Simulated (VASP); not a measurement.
# Ga3As2N (I-4m2) in VASP: single point with PBE

Aim: the single point of Ga3As2N with PBE.

All numbers are computed with VASP 6.6.1; they aren't measurements. Logs are shortened: lines on timing, memory, paths and dates and some standing lists are left out, and cuts for length are marked.

## (1) The cell of the first run

The structure is tetragonal, space group I-4m2 (No. 119). Conventional cell: a = 3.795 Å, b = 3.795 Å, c = 15.924 Å, α = 90.00°, β = 90.00°, γ = 90.00°. Within 2.8 Å of N (site symmetry -4m2) lie 4 Ga at 2.13 Å. Ga (site symmetry 2mm) has 2 N at 2.13 Å and 2 As at 2.43 Å within 2.8 Å. Ga (site symmetry -4m2) has 4 As at 2.42 Å within 3.2 Å. Within 3.2 Å of As (site symmetry 2mm) lie 4 Ga at 2.42 to 2.43 Å.

## (2) Single point, PBE

INCAR reads:

```
PREC = Accurate ; ENCUT = 520
EDIFF = 1E-7 ; ISMEAR = -1
SIGMA = 0.02 ; LREAL = False
LASPH = True ; NELM = 100
ALGO = Normal ; ISIF = 2
LWAVE = False ; LCHARG = False
GGA = PE ; NBANDS = 36
```

KPOINTS reads:

```
Automatic mesh
0
Gamma
  10 10 10
```

POSCAR reads:

```
Ga3As2N
1.0
   -1.8974624519      1.8974624519      7.9618313317
    1.8974624519     -1.8974624519      7.9618313317
    1.8974624519      1.8974624519     -7.9618313317
N Ga As
1 3 2
Direct
    0.0000000000      0.0000000000      0.0000000000
    0.5608048493      0.0608048493      0.5000000000
    0.2500000000      0.7500000000      0.5000000000
    0.9391951507      0.4391951507      0.5000000000
    0.6557672114      0.6557672114      0.0000000000
    0.3442327886      0.3442327886      0.0000000000
```

Potentials or basis: VASP PAW PBE potentials, release 64 (N, Ga_d, As).

Launch:

```sh
$ cat potpaw_PBE.64/N/POTCAR potpaw_PBE.64/Ga_d/POTCAR potpaw_PBE.64/As/POTCAR > POTCAR
$ mpirun -np 1 vasp_std > vasp.out
```

OUTCAR:

```text
PREC = Accurate
   ENCUT = 520
   EDIFF = 1E-7
   ISMEAR = -1
   LREAL = False
   LASPH = True
   NELM = 100
   ISIF = 2
   GGA = PE

 ion  position               nearest neighbor table
   1  0.000  0.000  0.000-   2 2.13   4 2.13   2 2.13   4 2.13
   2  0.561  0.061  0.500-   1 2.13   1 2.13   5 2.43   5 2.43
   3  0.250  0.750  0.500-   6 2.42   5 2.42   6 2.42   5 2.42
   4  0.939  0.439  0.500-   1 2.13   1 2.13   6 2.43   6 2.43
   5  0.656  0.656  0.000-   3 2.42   3 2.42   2 2.43   2 2.43
   6  0.344  0.344  0.000-   3 2.42   3 2.42   4 2.43   4 2.43

  LATTYP: Found a body centered tetragonal cell.
 ALAT       =     3.7949249038
 C/A-ratio  =     4.1960415732

  Lattice vectors:

 A1 = (  -1.8974624519,   1.8974624519,   7.9618313317)
 A2 = (   1.8974624519,  -1.8974624519,   7.9618313317)
 A3 = (   1.8974624519,   1.8974624519,  -7.9618313317)

Analysis of symmetry for initial positions (statically):
=====================================================================
 Subroutine PRICEL returns:
 Original cell was already a primitive cell.

 Routine SETGRP: Setting up the symmetry group for a
 body centered tetragonal supercell.

 Subroutine GETGRP returns: Found  8 space group operations
 (whereof  8 operations were pure point group operations)
 out of a pool of 16 trial point group operations.

The static configuration has the point symmetry D_2d.

Analysis of symmetry for dynamics (positions and initial velocities):
=====================================================================
 Subroutine PRICEL returns:
 Original cell was already a primitive cell.

 Routine SETGRP: Setting up the symmetry group for a
 body centered tetragonal supercell.

 Subroutine GETGRP returns: Found  8 space group operations
 (whereof  8 operations were pure point group operations)
 out of a pool of 16 trial point group operations.

The dynamic configuration has the point symmetry D_2d.

 Subroutine INISYM returns: Found  8 space group operations
 (whereof  8 operations are pure point group operations),
 and found     1 'primitive' translations

----------------------------------------------------------------------------------------

                                     Primitive cell

  volume of cell :     114.6620

  direct lattice vectors                    reciprocal lattice vectors
    -1.897462452  1.897462452  7.961831332     0.000000000  0.263509826  0.062799622
     1.897462452 -1.897462452  7.961831332     0.263509826  0.000000000  0.062799622
     1.897462452  1.897462452 -7.961831332     0.263509826  0.263509826  0.000000000

  length of vectors
     8.401873938  8.401873938  8.401873938     0.270889684  0.270889684  0.372659169

  position of ions in fractional coordinates (direct lattice)
     0.000000000  0.000000000  0.000000000
     0.560804849  0.060804849  0.500000000
     0.250000000  0.750000000  0.500000000
     0.939195151  0.439195151  0.500000000
     0.655767211  0.655767211  0.000000000
     0.344232789  0.344232789  0.000000000

  ion indices of the primitive-cell ions
   primitive index   ion index
                 1           1
                 2           2
                 3           3
                 4           4
                 5           5
                 6           6

----------------------------------------------------------------------------------------

 KPOINTS: Automatic mesh

Automatic generation of k-mesh.
 Grid dimensions read from file:
 generate k-points for:   10   10   10

 Generating k-lattice:

  Cartesian coordinates                     Fractional coordinates (reciprocal lattice)
     0.000000000  0.026350983  0.006279962     0.100000000  0.000000000  0.000000000
     0.026350983  0.000000000  0.006279962     0.000000000  0.100000000  0.000000000
     0.026350983  0.026350983  0.000000000     0.000000000  0.000000000  0.100000000

  Length of vectors
     0.027088968  0.027088968  0.037265917

  Shift w.r.t. Gamma in fractional coordinates (k-lattice)
     0.000000000  0.000000000  0.000000000

 Subroutine IBZKPT returns following result:
 ===========================================

 Found    102 irreducible k-points:

 Following reciprocal coordinates:
            Coordinates               Weight
  0.000000  0.000000  0.000000      1.000000
  0.100000 -0.000000  0.000000      8.000000
  0.200000 -0.000000  0.000000      8.000000
  0.300000  0.000000  0.000000      8.000000
  0.400000  0.000000  0.000000      8.000000
  0.500000  0.000000 -0.000000      4.000000
[... 16 lines left out ...]
  0.300000  0.300000  0.000000      8.000000
  0.400000  0.300000  0.000000     16.000000
 [... further k-points ...]
   k-points           NKPTS =    102   k-points in BZ     NKDIM =    102   number of bands    NBANDS=     36
   number of dos      NEDOS =    301   number of ions     NIONS =      6
   total plane-waves  NPLWV = 262144
   dimension x,y,z NGX =    64 NGY =   64 NGZ =   64
   dimension x,y,z NGXF=   128 NGYF=  128 NGZF=  128
   ions per type =               1   3   2
   NGX,Y,Z   is equivalent  to a cutoff of  12.66, 12.66, 12.66 a.u.
   NGXF,Y,Z  is equivalent  to a cutoff of  25.33, 25.33, 25.33 a.u.
 SYSTEM =  unknown system
   PREC   = accura    normal or accurate (medium, high low for compatibility)
   ISTART =      0    job   : 0-new  1-cont  2-samecut
   ICHARG =      2    charge: 1-file 2-atom 10-const
   ISPIN  =      1    spin polarized calculation?
   LNONCOLLINEAR =      F non collinear calculations
   LSORBIT =      F    spin-orbit coupling
   LASPH  =      T    aspherical Exc in radial PAW
   ENCUT  =  520.0 eV  38.22 Ry    6.18 a.u.  15.62 15.62 15.62*2*pi/ulx,y,z
   NELM   =    100;   NELMIN=  2; NELMDL= -5     # of ELM steps
   EDIFF  = 0.1E-06   stopping-criterion for ELM
   LREAL  =      F    real-space projection
   EDIFFG = 0.1E-05   stopping-criterion for IOM
   NSW    =      0    number of steps for IOM
   IBRION =     -1    ionic relax: 0-MD 1-quasi-New 2-CG
   NFREE  =      0    steps in history (QN), initial steepest desc. (CG)
   ISIF   =      2    stress and relaxation
   ISYM   =      2    0-nonsym 1-usesym 2-fastsym
   POTIM  = 0.5000    time-step for ionic-motion
   TEBEG  =    0.0;   TEEND  =   0.0 temperature during run
   PSTRESS=    0.0 pullay stress
   NELECT =      54.0000    total number of electrons
   NUPDOWN=      -1.0000    fix difference up-down
   EMIN   =  10.00;   EMAX   =-10.00  energy-range for DOS
   EFERMI =   0.00;   METHOD = LEGACY
   ISMEAR =    -1;   SIGMA  =   0.02  broadening in eV -4-tet -1-fermi 0-gaus
   EFERMI_NEDOS =   21; number of points for ismear=-14 and -15
   IALGO  =     38    algorithm
   IMIX   =      4    mixing-type and parameters
     AMIX     =   0.40;   BMIX     =  1.00
     AMIX_MAG =   1.60;   BMIX_MAG =  1.00
  volume/ion in A,a.u.               =      19.11       128.96
  Fermi-wavevector in a.u.,A,eV,Ry     =   1.273698  2.406939 22.072805  1.622305
  Thomas-Fermi vector in A             =   2.406507
   LORBIT       =      0    0 simple, 1 ext, 2 COOP (PROOUT), +10 PAW based schemes
   GGA     = PE    functional components
   LHFCALC =     F    Hartree Fock is set to
   AEXX    =    0.0000 exact exchange contribution
   IVDW    =     0    specifies the selected vdW correction
   LEPSILON=     F    determine dielectric tensor
   LRPA    =     F    only Hartree local field effects (RPA)
 non-spin polarized calculation
  energy-cutoff  :      520.00
  volume of cell :      114.66
 maximum number of plane-waves:      3109
   NGX = 31   NGY = 31   NGZ = 31

 number of electron      54.0000004 magnetization

 Free energy of the ion-electron system (eV)
  ---------------------------------------------------
  ext. energy  EPLUGINS =         0.00000000
  ---------------------------------------------------
  free energy    TOTEN  =       -27.18662681 eV

  energy without entropy =      -27.18631994  energy(sigma->0) =      -27.18647338

 E-fermi :   4.3621     XC(G=0): -10.0226

 val. band max:        4.3587232086   @ k =   0.0000   0.0000   0.0000
 cond. band min:       4.5769695968   @ k =  -0.3000   0.3000   0.3000
 fundamental gap:      0.2182463882
 Fermi energy:         4.3621043586

 k-point     1 :       0.0000    0.0000    0.0000
  band No.  band energies     occupation
      1     -11.1534      2.00000
      2     -10.5735      2.00000
      3     -10.5619      2.00000
      4     -10.5619      2.00000
      5     -10.5272      2.00000
      6     -10.4798      2.00000
[... 28 lines left out ...]
     35       9.3604      0.00000
     36      11.7261      0.00000

 k-point     2 :       0.1000   -0.0000    0.0000
  band No.  band energies     occupation
      1     -11.1453      2.00000
      2     -10.5867      2.00000
      3     -10.5610      2.00000
      4     -10.5558      2.00000
      5     -10.5251      2.00000
      6     -10.4840      2.00000
[... 28 lines left out ...]
     35       9.5499      0.00000
     36      11.0616      0.00000

 k-point     3 :       0.2000   -0.0000    0.0000
  band No.  band energies     occupation
      1     -11.1260      2.00000
      2     -10.6083      2.00000
      3     -10.5588      2.00000
      4     -10.5547      2.00000
      5     -10.5202      2.00000
      6     -10.4880      2.00000
[... 28 lines left out ...]
     35      10.1069      0.00000
     36      11.0389      0.00000
[... 742 lines left out ...]
 k-point    23 :       0.3000    0.3000    0.0000
  band No.  band energies     occupation
      1     -11.0628      2.00000
      2     -10.6426      2.00000
      3     -10.6230      2.00000
      4     -10.5061      2.00000
      5     -10.5025      2.00000
      6     -10.4898      2.00000
[... 28 lines left out ...]
     35      10.7015      0.00000
     36      11.5377      0.00000

 k-point    24 :       0.4000    0.3000    0.0000
  band No.  band energies     occupation
      1     -11.0514      2.00000
      2     -10.6559      2.00000
      3     -10.6279      2.00000
      4     -10.5044      2.00000
      5     -10.4961      2.00000
      6     -10.4865      2.00000
[... 28 lines left out ...]
     35      10.5672      0.00000
     36      11.7613      0.00000

 [... further k-points ...]

------------------------ aborting loop because EDIFF is reached ----------------------------------------

  FORCE on cell =-STRESS in cart. coord.  units (eV):
  Direction    XX          YY          ZZ          XY          YZ          ZX
  --------------------------------------------------------------------------------------
  -------------------------------------------------------------------------------------
  Total        0.1766039      0.1766039      0.1588214      0.0000000      0.0000000      0.0000000
  in kB        2.4676954      2.4676954      2.2192188      0.0000000      0.0000000      0.0000000
  external PRESSURE =       2.3848699 kB  Pullay stress =       0.0000000 kB

 VOLUME and BASIS-vectors are now :
 -----------------------------------------------------------------------------
  energy-cutoff  :      520.00
  volume of cell :      114.66
      direct lattice vectors                 reciprocal lattice vectors
    -1.897462452  1.897462452  7.961831332     0.000000000  0.263509826  0.062799622
     1.897462452 -1.897462452  7.961831332     0.263509826  0.000000000  0.062799622
     1.897462452  1.897462452 -7.961831332     0.263509826  0.263509826  0.000000000

 POSITION                                       TOTAL-FORCE (eV/Angst)
 -----------------------------------------------------------------------------------
      0.00000      0.00000      0.00000        -0.000000      0.000000      0.000000
      0.00000      1.89746      0.96824         0.000000     -0.000000      0.006904
      1.89746      0.00000      3.98092        -0.000000      0.000000     -0.000000
     -0.00000      1.89746      6.99360         0.000000     -0.000000     -0.006904
      0.00000      0.00000     10.44222        -0.000000      0.000000     -0.003684
      0.00000      0.00000      5.48145        -0.000000      0.000000      0.003684
 -----------------------------------------------------------------------------------
    total drift:                               -0.000002      0.000002     -0.000000

  FREE ENERGIE OF THE ION-ELECTRON SYSTEM (eV)
  ---------------------------------------------------
  free  energy   TOTEN  =       -27.1866268092 eV

  energy  without entropy=      -27.1863199435  energy(sigma->0) =      -27.18647338
```

Wall time 29 min (1 thread of Intel Xeon Platinum 8375C at 2.90GHz (Ice Lake), shared host); peak memory 0.78 GiB.

Results:

```yaml
Free_energy: -27.1866 eV
Pressure: 0.2 GPa
Largest_force: 0.007 eV/Å
Band_gap_on_the_k_mesh: zero (bands 27 and 28 overlap by 0.03 eV)
```

Forces in eV/Å, atoms in the order of the input:
```
N    0.000  0.000  0.000
Ga   0.000  0.000  0.007
Ga   0.000  0.000  0.000
Ga   0.000  0.000 -0.007
As   0.000  0.000 -0.004
As   0.000  0.000  0.004
```

Levels at points of the mesh, in eV from the Fermi level:
| k point | band 23 | band 24 | band 25 | band 26 | band 27 | band 28 | band 29 | band 30 | band 31 | band 32 |
| --- | --- | --- | --- | --- | --- | --- | --- | --- | --- | --- |
| (0.00, 0.00, 0.00) | -1.66 | -1.66 | -0.64 | -0.53 | 0.00 | 0.00 | 2.00 | 2.49 | 2.97 | 3.30 |
| (0.50, 0.00, 0.00) | -2.91 | -2.78 | -1.39 | -0.65 | -0.53 | 0.56 | 2.53 | 3.12 | 3.96 | 5.07 |
| (0.50, 0.50, 0.00) | -3.55 | -3.52 | -3.19 | -2.82 | -2.74 | 1.41 | 2.19 | 2.99 | 3.15 | 3.73 |
| (0.50, 0.50, 0.50) | -2.31 | -1.30 | -1.30 | -0.42 | -0.42 | 1.33 | 1.71 | 2.75 | 2.78 | 3.47 |

Caveat: semilocal functionals underestimate gaps, and a narrow one can read as zero.

The gap in the log of VASP goes by the Fermi energy; the results here count the filled bands.